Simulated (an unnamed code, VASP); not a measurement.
# KCuI2 (CuAu-ordered zincblende type (invented)) in two plane-wave programs, part 3 of 3

Wanted: the spread between two codes on one cell, functional and k mesh. The cell is generated by rule, not measured, and may not be a known phase. The cell is taken from a series of runs on this material, whose earlier steps may have relaxed, scaled, displaced or heated it; both programs get it as it stands.

VASP 6.6.1 and the unnamed code.

So far: Starting point; the unnamed code: zone-centre phonons, PBE; VASP: zone-centre phonons, PBE.

### Step 3. VASP: zone-centre phonons, PBE (continued)

Level of this step: PBE; plane waves and PAW (K_sv, Cu, I); invented cell (VASP).

Numbers of over 12 decimals in the logs are rounded to 6 here.

OUTCAR, selected parts (step 3):

```text
ion  position               nearest neighbor table
   1  0.000  0.000  0.000-   3 3.39   4 3.39   3 3.39   4 3.39
   2  0.500  0.500  0.500-   3 2.69   4 2.69   4 2.69   3 2.69
   3  0.000  0.500  0.323-   2 2.69   2 2.69   1 3.39   1 3.39
   4  0.500  0.000  0.677-   2 2.69   2 2.69   1 3.39   1 3.39

  LATTYP: Found a simple tetragonal cell.
 ALAT       =     4.6478592486
 C/A-ratio  =     1.6438265767

 Subroutine GETGRP returns: Found  8 space group operations
 (whereof  8 operations were pure point group operations)

The static configuration has the point symmetry D_2d.

 Found     30 irreducible k-points:

   k-points           NKPTS =     30   k-points in BZ     NKDIM =     30   number of bands    NBANDS=     23

   dimension x,y,z NGX =    40 NGY =   40 NGZ =   64
   dimension x,y,z NGXF=    80 NGYF=   80 NGZF=  128

   ENCUT  =  600.0 eV  44.10 Ry    6.64 a.u.   9.28  9.28 15.26*2*pi/ulx,y,z

   NELECT =      34.0000    total number of electrons

 k-points in reciprocal lattice and weights: Automatic mesh
   0.00000000  0.00000000  0.00000000       0.007
   0.16666667  0.00000000  0.00000000       0.028
   0.33333333  0.00000000  0.00000000       0.028
   0.50000000  0.00000000  0.00000000       0.014
   0.16666667  0.16666667  0.00000000       0.028
   0.33333333  0.16666667  0.00000000       0.056
   0.50000000  0.16666667  0.00000000       0.028
   0.33333333  0.33333333  0.00000000       0.028
   0.50000000  0.33333333  0.00000000       0.028
[...]
0.50000000  0.33333333  0.50000000       0.028
   0.50000000  0.50000000  0.50000000       0.007

 average (electrostatic) potential at core
       1 -36.2564       2 -68.0730       3 -94.1499       4 -94.1499

  Total        0.0228894      0.0228894      0.0438372      0.0000000      0.0000000     -0.0000000
  in kB        0.2221927      0.2221927      0.4255377      0.0000000      0.0000000     -0.0000000
  external PRESSURE =       0.2899744 kB  Pullay stress =       0.0000000 kB

  energy-cutoff  :      600.00
  volume of cell :      165.05
      direct lattice vectors                 reciprocal lattice vectors
     4.647859249  0.000000000  0.000000000     0.215152815  0.000000000  0.000000000
     0.000000000  4.647859249  0.000000000     0.000000000  0.215152815  0.000000000
     0.000000000  0.000000000  7.640274558     0.000000000  0.000000000  0.130885349

 POSITION                                       TOTAL-FORCE (eV/Angst)
 -----------------------------------------------------------------------------------
      0.00000      0.00000      0.00000         0.000000      0.000000      0.000000
      2.32393      2.32393      3.82014         0.000000     -0.000000      0.000000
      0.00000      2.32393      2.46609         0.000000      0.000000      0.003007
      2.32393      0.00000      5.17418         0.000000      0.000000     -0.003007
 -----------------------------------------------------------------------------------
    total drift:                               -0.000000      0.000000     -0.000000

 MACROSCOPIC STATIC DIELECTRIC TENSOR (including local field effects in DFT)
 ------------------------------------------------------
           4.036756     0.000000    -0.000000
           0.000000     4.036756     0.000000
           0.000000     0.000000     3.328253
 ------------------------------------------------------

 PIEZOELECTRIC TENSOR (including local field effects)  for field in x, y, z        (C/m^2)
          XX          YY          ZZ          XY          YZ          ZX
  --------------------------------------------------------------------------------
  x     0.00000     0.00000     0.00000     0.00000     0.00000     0.14859
  y     0.00000     0.00000    -0.00000     0.00000    -0.14859     0.00000
  z     0.16177    -0.16177     0.00000     0.00000     0.00000     0.00000

 BORN EFFECTIVE CHARGES (including local field effects) (in |e|, cummulative output)
 ---------------------------------------------------------------------------------
 ion    1
    1     0.93585     0.00000     0.00000
    2     0.00000     0.93585     0.00000
    3     0.00000     0.00000     1.56638
 ion    2
    1     1.35967     0.00000     0.00000
    2     0.00000     1.35967    -0.00000
    3     0.00000     0.00000     0.65219
 ion    3
    1    -1.53304     0.00000     0.00000
    2     0.00000    -0.76248     0.00000
    3     0.00000     0.00000    -1.10928
 ion    4
    1    -0.76248     0.00000     0.00000
    2     0.00000    -1.53304    -0.00000
    3     0.00000     0.00000    -1.10928

 Eigenvectors and eigenvalues of the dynamical matrix
 ----------------------------------------------------

   1 f  =    4.047600 THz    25.431820 2PiTHz  135.013397 cm-1    16.739520 meV
             X         Y         Z           dx          dy          dz
      0.000000  0.000000  0.000000    -0.000000    0.000000   -0.940774
      2.323930  2.323930  3.820137     0.000000   -0.000000    0.070708
      0.000000  2.323930  2.466093    -0.000000   -0.000000    0.234461
      2.323930  0.000000  5.174181     0.000000    0.000000    0.234461

   2 f  =    3.197935 THz    20.093219 2PiTHz  106.671631 cm-1    13.225591 meV
             X         Y         Z           dx          dy          dz
      0.000000  0.000000  0.000000     0.226890   -0.027021   -0.000000
      2.323930  2.323930  3.820137    -0.693906    0.082638   -0.000000
      0.000000  2.323930  2.466093     0.620674    0.031008   -0.000000
      2.323930  0.000000  5.174181    -0.260374   -0.073917    0.000000

   3 f  =    3.197935 THz    20.093219 2PiTHz  106.671631 cm-1    13.225591 meV
             X         Y         Z           dx          dy          dz
      0.000000  0.000000  0.000000    -0.027021   -0.226890   -0.000000
      2.323930  2.323930  3.820137     0.082638    0.693906    0.000000
      0.000000  2.323930  2.466093    -0.073917    0.260374   -0.000000
      2.323930  0.000000  5.174181     0.031008   -0.620674   -0.000000

   4 f  =    2.907402 THz    18.267745 2PiTHz   96.980487 cm-1    12.024043 meV
             X         Y         Z           dx          dy          dz
      0.000000  0.000000  0.000000    -0.000000   -0.000000   -0.000000
      2.323930  2.323930  3.820137    -0.000000   -0.000000    0.000000
      0.000000  2.323930  2.466093     0.000000    0.000000    0.707107
      2.323930  0.000000  5.174181     0.000000    0.000000   -0.707107

   5 f  =    2.896455 THz    18.198961 2PiTHz   96.615328 cm-1    11.978769 meV
             X         Y         Z           dx          dy          dz
      0.000000  0.000000  0.000000    -0.035887   -0.791569    0.000000
      2.323930  2.323930  3.820137    -0.013997   -0.308728   -0.000000
      0.000000  2.323930  2.466093     0.007019    0.502077    0.000000
      2.323930  0.000000  5.174181     0.022762    0.154831    0.000000

   6 f  =    2.896455 THz    18.198961 2PiTHz   96.615328 cm-1    11.978769 meV
             X         Y         Z           dx          dy          dz
      0.000000  0.000000  0.000000    -0.791569    0.035887   -0.000000
      2.323930  2.323930  3.820137    -0.308728    0.013997    0.000000
      0.000000  2.323930  2.466093     0.154831   -0.022762   -0.000000
      2.323930  0.000000  5.174181     0.502077   -0.007019    0.000000

   7 f  =    2.890405 THz    18.160953 2PiTHz   96.413548 cm-1    11.953751 meV
             X         Y         Z           dx          dy          dz
      0.000000  0.000000  0.000000    -0.000000    0.000000    0.083843
      2.323930  2.323930  3.820137    -0.000000    0.000000   -0.899110
      0.000000  2.323930  2.466093     0.000000   -0.000000    0.303785
      2.323930  0.000000  5.174181     0.000000   -0.000000    0.303785

   8 f  =    1.084667 THz     6.815164 2PiTHz   36.180597 cm-1     4.485820 meV
             X         Y         Z           dx          dy          dz
      0.000000  0.000000  0.000000    -0.375681   -0.250449   -0.000000
      2.323930  2.323930  3.820137     0.414416    0.276273   -0.000000
      0.000000  2.323930  2.466093     0.406489   -0.308543   -0.000000
      2.323930  0.000000  5.174181    -0.462823    0.270988   -0.000000

   9 f  =    1.084667 THz     6.815164 2PiTHz   36.180597 cm-1     4.485820 meV
             X         Y         Z           dx          dy          dz
      0.000000  0.000000  0.000000     0.250449   -0.375681   -0.000000
      2.323930  2.323930  3.820137    -0.276273    0.414416    0.000000
      0.000000  2.323930  2.466093    -0.270988   -0.462823    0.000000
      2.323930  0.000000  5.174181     0.308543    0.406489   -0.000000

  10 f/i=    0.023987 THz     0.150717 2PiTHz    0.800134 cm-1     0.099204 meV
             X         Y         Z           dx          dy          dz
      0.000000  0.000000  0.000000     0.337514    0.046304    0.000000
      2.323930  2.323930  3.820137     0.406182    0.055725    0.000000
      0.000000  2.323930  2.466093     0.583273    0.082591    0.000000
      2.323930  0.000000  5.174181     0.602013    0.080020    0.000000

  11 f/i=    0.023987 THz     0.150717 2PiTHz    0.800134 cm-1     0.099204 meV
             X         Y         Z           dx          dy          dz
      0.000000  0.000000  0.000000     0.046304   -0.337514    0.000000
      2.323930  2.323930  3.820137     0.055725   -0.406182    0.000000
      0.000000  2.323930  2.466093     0.080020   -0.602013    0.000000
      2.323930  0.000000  5.174181     0.082591   -0.583273    0.000000

  12 f/i=    0.031792 THz     0.199758 2PiTHz    1.060481 cm-1     0.131483 meV
             X         Y         Z           dx          dy          dz
      0.000000  0.000000  0.000000     0.000000   -0.000000   -0.328503
      2.323930  2.323930  3.820137     0.000000   -0.000000   -0.431973
      0.000000  2.323930  2.466093     0.000000   -0.000000   -0.593921
      2.323930  0.000000  5.174181     0.000000   -0.000000   -0.593921

 MACROSCOPIC STATIC DIELECTRIC TENSOR IONIC CONTRIBUTION
 ------------------------------------------------------
           2.277898    -0.000000    -0.000000
          -0.000000     2.277898    -0.000000
          -0.000000    -0.000000     1.647649
 ------------------------------------------------------

 ELASTIC MODULI CONTR FROM IONIC RELAXATION (kBar)
 Direction    XX          YY          ZZ          XY          YZ          ZX
 --------------------------------------------------------------------------------
 XX         -49.5789      8.6958     -3.0874      0.0000     -0.0000     -0.0000
 YY           8.6958    -49.5789     -3.0874      0.0000      0.0000      0.0000
 ZZ          -3.0874     -3.0874     -0.4663      0.0000      0.0000     -0.0000
 XY           0.0000      0.0000      0.0000      0.0000      0.0000      0.0000
 YZ          -0.0000      0.0000      0.0000      0.0000   -171.1715     -0.0000
 ZX          -0.0000      0.0000     -0.0000      0.0000     -0.0000   -184.1793
 --------------------------------------------------------------------------------

 PIEZOELECTRIC TENSOR IONIC CONTR  for field in x, y, z        (C/m^2)
          XX          YY          ZZ          XY          YZ          ZX
  --------------------------------------------------------------------------------
  x     0.00000    -0.00000     0.00000     0.00000    -0.00000    -0.51119
  y    -0.00000    -0.00000    -0.00000     0.00000     0.48349     0.00000
  z    -0.20272     0.20272    -0.00000     0.00000    -0.00000    -0.00000
```

The dielectric response converges more slowly with the mesh than energies do, so tensor and charges may still move on a finer one.

### Step 4. Differences

Known differences besides the potentials themselves: fixed occupations in the unnamed code, narrow Gaussian smearing in VASP; VASP's response is taken on the typed mesh, the unnamed code refines its own for the field response alone; the data sets hold 62 valence electrons in the unnamed code (on its default PAW (the set named soft_2) files) and 34 in VASP; the cutoff is 420 eV in the unnamed code and 600 eV in VASP. Total energies have different zeros and are not compared.

The two programs side by side:

```tsv
quantity	unnamed code	VASP	difference
ε∞ xx	3.97	4.04	-1.74 %
ε∞ yy	3.97	4.04	-1.74 %
ε∞ zz	3.33	3.33	-0.04 %
Born charge of K1 (mean of the diagonal) (e)	1.14	1.15	-0.01
Born charge of Cu2 (mean of the diagonal) (e)	1.11	1.12	-0.01
Born charge of I3 (mean of the diagonal) (e)	-1.13	-1.13	+0.01
```

Zone-centre modes by rising frequency (cm⁻¹; imaginary ones negative):

```tsv
program	modes
unnamed code	0.0, 0.0, 0.0, 35.5, 35.5, 96.3, 96.3, 96.9, 98.2, 105.9, 105.9, 134.4
VASP	-1.1, -0.8, -0.8, 36.2, 36.2, 96.4, 96.6, 96.6, 97.0, 106.7, 106.7, 135.0
```

The two lists differ in the order or number of single and degenerate modes, so they aren't paired one by one; the r.m.s. figure in the results sets the two lists side by side in order.

### Step 5. Summary of results

| Item | Value |
| --- | --- |
| r.m.s. difference of the optical zone-centre modes, each program's sorted by frequency (zone-centre phonons, PBE) | 0.70 cm⁻¹ |
| difference in ε∞ xx (zone-centre phonons, PBE) | -1.7 % |

The r.m.s. difference of the optical zone-centre modes, each program's sorted by frequency is 0.70 cm⁻¹ (zone-centre phonons, PBE). The data sets hold unlike numbers of valence electrons (62 in the unnamed code and 34 in VASP), so part of the differences may come from the potentials. Among the rows given in per cent, the largest difference of the zone-centre phonons, PBE pair is in ε∞ xx, -1.7 %. 3 further pairs of this series are not shown here. How closely two codes agree says nothing of how well the functional describes the real material.

What the underlying runs cost (PBE, KCuI2, 4 atoms, k-mesh 6×6×4), on shared hosts:

| program | run | cutoff | hardware | wall time |
| --- | --- | --- | --- | --- |
| VASP | DFPT phonons and dielectric response | 600 eV | 2 MPI ranks of AMD EPYC 9R45 (Zen 5) | not given |
| unnamed code | DFPT phonons | 420 eV | 2 threads of AMD EPYC 9R45 (Zen 5) | 81 s |

[Lines on the potential files, build, host, timing and source positions are cut from VASP's logs without a mark.]

[Logs are printed without paths, hosts, clocks, repeated set-up lines and the standing remarks that a program may print on its own settings, such as how far it seeks lower states.]

[Hosts, paths, dates, database ids (printed as entryN), source tags and the programs' standing remarks are cut or masked in the printed files.]

[VASP runs that did not converge can be left out without a line of their own.]
